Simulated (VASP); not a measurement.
Level of theory: PBE GGA, VASP's PBE PAW potentials (set 64) (plane waves; VASP).

Input for VASP

INCAR:
```
SYSTEM = TiO2
PREC = Accurate
ENCUT = 520
EDIFF = 1E-8
NELM = 100
ALGO = Normal
LREAL = .FALSE.
LASPH = .TRUE.
ISMEAR = 0
SIGMA = 0.01
GGA = PE
LMAXMIX = 4
LWAVE = .FALSE.
LCHARG = .FALSE.
IBRION = 8
NSW = 1
LEPSILON = .TRUE.
```

POSCAR:
```
TiO2
1
    4.6451136722     0.0000000000     0.0000000000
    0.0000000000     4.6451136722     0.0000000000
    0.0000000000     0.0000000000     2.9692299287
Ti O
2 4
Direct
  0.0000000000   0.0000000000   1.0000000000
  0.5000000000   0.5000000000   0.5000000000
  0.3049497927   0.3049497927   0.0000000000
  0.8049497927   0.1950502073   0.5000000000
  0.1950502073   0.8049497927   0.5000000000
  0.6950502073   0.6950502073   1.0000000000
```

### KPOINTS
```
Automatic mesh
0
Gamma
6 6 9
0 0 0
```

POTCAR, in this order: Ti_sv O (PBE.64 set). Program: vasp_std.

What VASP printed:

**OUTCAR**
```
 ion  position               nearest neighbor table
   1  0.000  0.000  0.000-   4 1.96   5 1.96   4 1.96   5 1.96   3 2.00   6 2.00
   2  0.500  0.500  0.500-   3 1.96   6 1.96   3 1.96   6 1.96   5 2.00   4 2.00
   3  0.305  0.305  0.000-   2 1.96   2 1.96   1 2.00
   4  0.805  0.195  0.500-   1 1.96   1 1.96   2 2.00
   5  0.195  0.805  0.500-   1 1.96   1 1.96   2 2.00
   6  0.695  0.695  0.000-   2 1.96   2 1.96   1 2.00
  LATTYP: Found a simple tetragonal cell.
 ALAT       =     4.6451136722
 C/A-ratio  =     0.6392157734
 Subroutine PRICEL returns:
 Original cell was already a primitive cell.
 Subroutine GETGRP returns: Found 16 space group operations
The static configuration has the point symmetry D_2h.
 The point group associated with its full space group is D_4h.
The dynamic configuration has the point symmetry D_2h.
 Subroutine INISYM returns: Found 16 space group operations
 Subroutine IBZKPT returns following result:
 Found     50 irreducible k-points:

 Following reciprocal coordinates:
            Coordinates               Weight
  0.000000  0.000000  0.000000      1.000000
  0.166667  0.000000  0.000000      4.000000
  0.333333  0.000000  0.000000      4.000000
  0.500000  0.000000  0.000000      2.000000
  0.166667  0.166667  0.000000      4.000000
  0.333333  0.166667  0.000000      8.000000
  0.500000  0.166667  0.000000      4.000000
  0.333333  0.333333  0.000000      4.000000
  0.500000  0.333333  0.000000      4.000000
  0.500000  0.500000  0.000000      1.000000
  0.000000  0.000000  0.111111      2.000000
  0.166667  0.000000  0.111111      8.000000
  0.333333  0.000000  0.111111      8.000000
  0.500000  0.000000  0.111111      4.000000
  0.166667  0.166667  0.111111      8.000000
  0.333333  0.166667  0.111111     16.000000
  0.500000  0.166667  0.111111      8.000000
  0.333333  0.333333  0.111111      8.000000
...
```

**OSZICAR**
```
...
RMM:   3    -0.714512449384E+00    0.15937E-02   -0.37623E-02  7312   0.880E-01    0.142E-01
RMM:   4    -0.714328155721E+00    0.18429E-03   -0.13304E-02  7837   0.429E-01    0.336E-02
RMM:   5    -0.714983187303E+00   -0.65503E-03   -0.16765E-03  8488   0.158E-01    0.158E-02
RMM:   6    -0.715560238145E+00   -0.57705E-03   -0.33381E-04  8031   0.670E-02    0.470E-03
RMM:   7    -0.715706843698E+00   -0.14661E-03   -0.13806E-04  8393   0.361E-02    0.196E-03
RMM:   8    -0.715777274603E+00   -0.70431E-04   -0.50973E-05  8254   0.213E-02    0.620E-04
RMM:   9    -0.715776881341E+00    0.39326E-06   -0.40085E-05  8718   0.131E-02    0.517E-04
RMM:  10    -0.715785095832E+00   -0.82145E-05   -0.29703E-05  8595   0.864E-03    0.302E-04
RMM:  11    -0.715798644518E+00   -0.13549E-04   -0.23046E-05  8337   0.619E-03    0.203E-04
RMM:  12    -0.715788600328E+00    0.10044E-04   -0.17877E-05  8461   0.465E-03    0.255E-04
RMM:  13    -0.715789560952E+00   -0.96062E-06   -0.13463E-05  8714   0.363E-03    0.260E-04
RMM:  14    -0.715789768460E+00   -0.20751E-06   -0.11086E-05  8546   0.296E-03    0.359E-04
RMM:  15    -0.715794003412E+00   -0.42350E-05   -0.84429E-06  7836   0.259E-03    0.211E-04
RMM:  16    -0.715794598041E+00   -0.59463E-06   -0.72224E-06  8546   0.216E-03    0.184E-04
RMM:  17    -0.715794904571E+00   -0.30653E-06   -0.57091E-06  8105   0.191E-03    0.109E-04
RMM:  18    -0.715794944152E+00   -0.39581E-07   -0.54288E-06  8473   0.168E-03    0.678E-05
RMM:  19    -0.715794976591E+00   -0.32440E-07   -0.38972E-06  8865   0.146E-03    0.655E-05
RMM:  20    -0.715795003693E+00   -0.27102E-07   -0.34930E-06  9048   0.130E-03    0.795E-05
RMM:  21    -0.715794620565E+00    0.38313E-06   -0.25503E-06  8302   0.122E-03    0.145E-04
RMM:  22    -0.715794724673E+00   -0.10411E-06   -0.27699E-06  8612   0.110E-03    0.193E-04
RMM:  23    -0.715794831879E+00   -0.10721E-06   -0.22386E-06  8789   0.101E-03    0.229E-04
RMM:  24    -0.715794867271E+00   -0.35393E-07   -0.21995E-06  8474   0.945E-04    0.201E-04
RMM:  25    -0.715794912188E+00   -0.44917E-07   -0.17452E-06  8785   0.873E-04    0.185E-04
RMM:  26    -0.715794904794E+00    0.73942E-08   -0.17993E-06  8769   0.825E-04    0.160E-04
RMM:  27    -0.715794712326E+00    0.19247E-06   -0.13821E-06  9286   0.810E-04    0.900E-05
RMM:  28    -0.715794522660E+00    0.18967E-06   -0.14328E-06  9678   0.787E-04    0.397E-06
RMM:  29    -0.715794438422E+00    0.84238E-07   -0.90792E-07  9280   0.695E-04    0.401E-06
RMM:  30    -0.715794473408E+00   -0.34986E-07   -0.12580E-06  9123   0.664E-04    0.104E-05
RMM:  31    -0.715794478568E+00   -0.51601E-08   -0.61439E-07  9350   0.638E-04    0.114E-05
RMM:  32    -0.715794476694E+00    0.18738E-08   -0.10351E-06  9308   0.617E-04    0.151E-05
RMM:  33    -0.715794475917E+00    0.77656E-09   -0.36443E-07  9209   0.598E-04    0.159E-05
RMM:  34    -0.715794460413E+00    0.15504E-07   -0.97432E-07  9293   0.582E-04    0.184E-05
RMM:  35    -0.715794455108E+00    0.53053E-08   -0.32171E-07  9140   0.568E-04    0.228E-05
RMM:  36    -0.715794454594E+00    0.51384E-09   -0.85666E-07  9054   0.556E-04    0.244E-05
RMM:  37    -0.715794456480E+00   -0.18861E-08   -0.23201E-07  9278   0.546E-04    0.249E-05
RMM:  38    -0.715794468755E+00   -0.12274E-07   -0.65765E-07  9374   0.538E-04    0.210E-05
 Linear response progress:
  Degree of freedom:   3/  4
       N       E                     dE             d eps       ncg     rms          rms(c)
RMM:   1    -0.388222176405E+00   -0.38822E+00    0.15485E-01 12290   0.339E+00
RMM:   2    -0.373103587525E+00    0.15119E-01   -0.24006E-02 10283   0.850E-01    0.239E-01
RMM:   3    -0.375285193359E+00   -0.21816E-02   -0.54351E-03 10953   0.396E-01    0.159E-01
RMM:   4    -0.376473287125E+00   -0.11881E-02   -0.16323E-03 11878   0.212E-01    0.677E-02
RMM:   5    -0.377276320124E+00   -0.80303E-03   -0.51039E-04 12306   0.120E-01    0.256E-02
RMM:   6    -0.377413072129E+00   -0.13675E-03   -0.21518E-04 13407   0.630E-02    0.147E-02
RMM:   7    -0.377421222620E+00   -0.81505E-05   -0.32032E-05 12877   0.354E-02    0.530E-03
RMM:   8    -0.377416927527E+00    0.42951E-05   -0.88161E-07 13147   0.197E-02    0.219E-03
RMM:   9    -0.377414754487E+00    0.21730E-05    0.10080E-05 13705   0.106E-02    0.118E-03
RMM:  10    -0.377417513252E+00   -0.27588E-05    0.66919E-06 13492   0.618E-03    0.437E-04
RMM:  11    -0.377418356224E+00   -0.84297E-06    0.83749E-06 13629   0.363E-03    0.372E-04
RMM:  12    -0.377419167677E+00   -0.81145E-06    0.48831E-06 13489   0.225E-03    0.114E-04
RMM:  13    -0.377419492173E+00   -0.32450E-06    0.32593E-06 13735   0.139E-03    0.123E-04
RMM:  14    -0.377419736434E+00   -0.24426E-06    0.30103E-06 13404   0.909E-04    0.111E-04
RMM:  15    -0.377419756555E+00   -0.20121E-07    0.19819E-06 12821   0.714E-04    0.832E-05
RMM:  16    -0.377419943397E+00   -0.18684E-06    0.10272E-06 12887   0.548E-04    0.636E-05
RMM:  17    -0.377419969881E+00   -0.26484E-07    0.10170E-06 13740   0.428E-04    0.504E-05
RMM:  18    -0.377419999496E+00   -0.29615E-07    0.67177E-07 13650   0.372E-04    0.605E-05
RMM:  19    -0.377420016292E+00   -0.16796E-07    0.74758E-07 13102   0.347E-04    0.501E-05
RMM:  20    -0.377420004380E+00    0.11912E-07    0.41165E-07 12778   0.343E-04    0.213E-05
RMM:  21    -0.377419993710E+00    0.10670E-07    0.51598E-07 13006   0.346E-04    0.273E-05
RMM:  22    -0.377420006723E+00   -0.13013E-07    0.31233E-07 13803   0.320E-04    0.187E-05
RMM:  23    -0.377420014016E+00   -0.72934E-08    0.38620E-07 13671   0.314E-04    0.188E-05
RMM:  24    -0.377420014829E+00   -0.81307E-09    0.26775E-07 13458   0.312E-04    0.188E-05
RMM:  25    -0.377420025726E+00   -0.10897E-07    0.31330E-07 13459   0.311E-04    0.177E-05
 Linear response progress:
  Degree of freedom:   4/  4
       N       E                     dE             d eps       ncg     rms          rms(c)
RMM:   1    -0.373480039778E+00   -0.37348E+00    0.18590E-01 11337   0.346E+00
RMM:   2    -0.359761658358E+00    0.13718E-01   -0.27543E-02 10165   0.867E-01    0.199E-01
RMM:   3    -0.362490040798E+00   -0.27284E-02   -0.54515E-03 11372   0.347E-01    0.106E-01
RMM:   4    -0.364614933241E+00   -0.21249E-02   -0.15011E-03 11470   0.200E-01    0.330E-02
RMM:   5    -0.365091198851E+00   -0.47627E-03   -0.45057E-04 12740   0.848E-02    0.942E-03
RMM:   6    -0.365084132482E+00    0.70664E-05   -0.75129E-05 12276   0.351E-02    0.441E-03
RMM:   7    -0.365068684963E+00    0.15448E-04   -0.19623E-05 12439   0.179E-02    0.253E-03
RMM:   8    -0.365053808697E+00    0.14876E-04   -0.73979E-06 12388   0.934E-03    0.846E-04
RMM:   9    -0.365056770601E+00   -0.29619E-05   -0.13760E-05 12946   0.489E-03    0.423E-04
RMM:  10    -0.365056388650E+00    0.38195E-06   -0.69100E-06 13034   0.263E-03    0.136E-04
RMM:  11    -0.365055991516E+00    0.39713E-06   -0.60954E-06 13360   0.155E-03    0.699E-05
RMM:  12    -0.365055663263E+00    0.32825E-06   -0.30945E-06 12975   0.953E-04    0.428E-05
RMM:  13    -0.365055541484E+00    0.12178E-06   -0.20447E-06 13005   0.662E-04    0.174E-05
RMM:  14    -0.365055567642E+00   -0.26158E-07   -0.13226E-06 12919   0.504E-04    0.177E-05
RMM:  15    -0.365055556856E+00    0.10786E-07   -0.86220E-07 13074   0.419E-04    0.968E-06
RMM:  16    -0.365055544251E+00    0.12604E-07   -0.47287E-07 13348   0.375E-04    0.883E-06
RMM:  17    -0.365055527575E+00    0.16676E-07   -0.23929E-07 12935   0.351E-04    0.404E-06
RMM:  18    -0.365055509292E+00    0.18283E-07   -0.20026E-07 13318   0.337E-04    0.164E-06
RMM:  19    -0.365055516643E+00   -0.73506E-08   -0.10037E-07 12944   0.330E-04    0.322E-06
RMM:  20    -0.365055511831E+00    0.48118E-08   -0.13781E-07 13015   0.326E-04    0.114E-06
RMM:  21    -0.365055509968E+00    0.18633E-08   -0.12071E-07 12733   0.324E-04    0.269E-06
RMM:  22    -0.365055510005E+00   -0.36895E-10    0.31637E-08 12640   0.323E-04    0.995E-07
 Linear response finished
```

OUTCAR:
```
------------------------ aborting loop because EDIFF is reached ----------------------------------------

 HEAD OF MICROSCOPIC STATIC DIELECTRIC TENSOR (INDEPENDENT PARTICLE, excluding Hartree and local field effects)
 ------------------------------------------------------
           7.631172     0.000000     0.000000
           0.000000     7.631172     0.000000
           0.000000     0.000000     9.104413
 ------------------------------------------------------

 MACROSCOPIC STATIC DIELECTRIC TENSOR (including local field effects in DFT)
 ------------------------------------------------------
           7.406485     0.000000     0.000000
           0.000000     7.406485     0.000000
           0.000000     0.000000     8.991358
 ------------------------------------------------------

 PIEZOELECTRIC TENSOR (including local field effects)  for field in x, y, z        (e  Angst)
          XX          YY          ZZ          XY          YZ          ZX
  --------------------------------------------------------------------------------
  x     0.00000     0.00000     0.00000     0.00000     0.00000     0.00000
  y     0.00000     0.00000     0.00000     0.00000     0.00000     0.00000
  z     0.00000     0.00000     0.00000     0.00000     0.00000     0.00000

 PIEZOELECTRIC TENSOR (including local field effects)  for field in x, y, z        (C/m^2)
          XX          YY          ZZ          XY          YZ          ZX
  --------------------------------------------------------------------------------
  x     0.00000     0.00000     0.00000     0.00000     0.00000     0.00000
  y     0.00000     0.00000     0.00000     0.00000     0.00000     0.00000
  z     0.00000     0.00000     0.00000     0.00000     0.00000     0.00000

 BORN EFFECTIVE CHARGES (including local field effects) (in |e|, cummulative output)
 ---------------------------------------------------------------------------------
 ion    1
    1     6.25283     1.03754     0.00000
    2     1.03754     6.25283     0.00000
    3     0.00000     0.00000     7.76945
 ion    2
    1     6.25283    -1.03754     0.00000
    2    -1.03754     6.25283     0.00000
    3     0.00000     0.00000     7.76945
 ion    3
    1    -3.12642    -1.78834     0.00000
    2    -1.78834    -3.12642     0.00000
    3     0.00000     0.00000    -3.88472
 ion    4
    1    -3.12642     1.78834     0.00000
    2     1.78834    -3.12642     0.00000
    3     0.00000     0.00000    -3.88472
 ion    5
    1    -3.12642     1.78834     0.00000
    2     1.78834    -3.12642     0.00000
    3     0.00000     0.00000    -3.88472
 ion    6
    1    -3.12642    -1.78834     0.00000
    2    -1.78834    -3.12642     0.00000
    3     0.00000     0.00000    -3.88472

   1 f  =   23.079408 THz   145.012198 2PiTHz  769.846187 cm-1    95.448719 meV
             X         Y         Z           dx          dy          dz
      0.000000  0.000000  0.000000    -0.000000   -0.000000   -0.000000
      2.322557  2.322557  1.484615     0.000000    0.000000    0.000000
      1.416526  1.416526  0.000000    -0.353553   -0.353553   -0.000000
      3.739083  0.906030  1.484615     0.353553   -0.353553    0.000000
      0.906030  3.739083  1.484615    -0.353553    0.353553    0.000000
      3.228587  3.228587  0.000000     0.353553    0.353553   -0.000000

   2 f  =   17.041599 THz   107.075521 2PiTHz  568.446539 cm-1    70.478357 meV
             X         Y         Z           dx          dy          dz
      0.000000  0.000000  0.000000    -0.000000   -0.000000   -0.000000
      2.322557  2.322557  1.484615     0.000000    0.000000    0.000000
      1.416526  1.416526  0.000000    -0.353553   -0.353553   -0.000000
      3.739083  0.906030  1.484615    -0.353553    0.353553    0.000000
      0.906030  3.739083  1.484615     0.353553   -0.353553   -0.000000
      3.228587  3.228587  0.000000     0.353553    0.353553    0.000000

   3 f  =   14.096541 THz    88.571180 2PiTHz  470.209999 cm-1    58.298584 meV
             X         Y         Z           dx          dy          dz
      0.000000  0.000000  0.000000    -0.397008    0.428534    0.000000
      2.322557  2.322557  1.484615     0.280121   -0.323255   -0.000000
      1.416526  1.416526  0.000000    -0.175602    0.205580    0.000000
      3.739083  0.906030  1.484615     0.276916   -0.296832    0.000000
      0.906030  3.739083  1.484615     0.276916   -0.296832   -0.000000
      3.228587  3.228587  0.000000    -0.175602    0.205580   -0.000000

   4 f  =   14.096541 THz    88.571180 2PiTHz  470.209999 cm-1    58.298584 meV
             X         Y         Z           dx          dy          dz
      0.000000  0.000000  0.000000    -0.323255   -0.280121    0.000000
      2.322557  2.322557  1.484615     0.428534    0.397008   -0.000000
      1.416526  1.416526  0.000000    -0.296832   -0.276916    0.000000
      3.739083  0.906030  1.484615     0.205580    0.175602    0.000000
      0.906030  3.739083  1.484615     0.205580    0.175602   -0.000000
      3.228587  3.228587  0.000000    -0.296832   -0.276916   -0.000000

   5 f  =   12.872274 THz    80.878886 2PiTHz  429.372857 cm-1    53.235425 meV
             X         Y         Z           dx          dy          dz
      0.000000  0.000000  0.000000    -0.000000    0.000000    0.000000
      2.322557  2.322557  1.484615     0.000000   -0.000000    0.000000
      1.416526  1.416526  0.000000    -0.000000    0.000000   -0.707106
      3.739083  0.906030  1.484615     0.000000    0.000000    0.000749
      0.906030  3.739083  1.484615    -0.000000   -0.000000   -0.000749
      3.228587  3.228587  0.000000     0.000000   -0.000000    0.707106

   6 f  =   12.872274 THz    80.878886 2PiTHz  429.372857 cm-1    53.235425 meV
             X         Y         Z           dx          dy          dz
      0.000000  0.000000  0.000000    -0.000000    0.000000   -0.000000
      2.322557  2.322557  1.484615     0.000000    0.000000    0.000000
      1.416526  1.416526  0.000000    -0.000000    0.000000   -0.000749
      3.739083  0.906030  1.484615     0.000000    0.000000   -0.707106
      0.906030  3.739083  1.484615    -0.000000   -0.000000    0.707106
      3.228587  3.228587  0.000000     0.000000   -0.000000    0.000749
...
```
(Selected blocks of OUTCAR.)

The dielectric response may not be converged in the k-mesh; for small gaps it tends to come out too large.

The compound is TiO2 in the rutile structure. It was relaxed first, yet it is no minimum at this level: further down the mode list, three polar optical modes at Γ are imaginary (one at 100i and a pair at 48i cm-1).
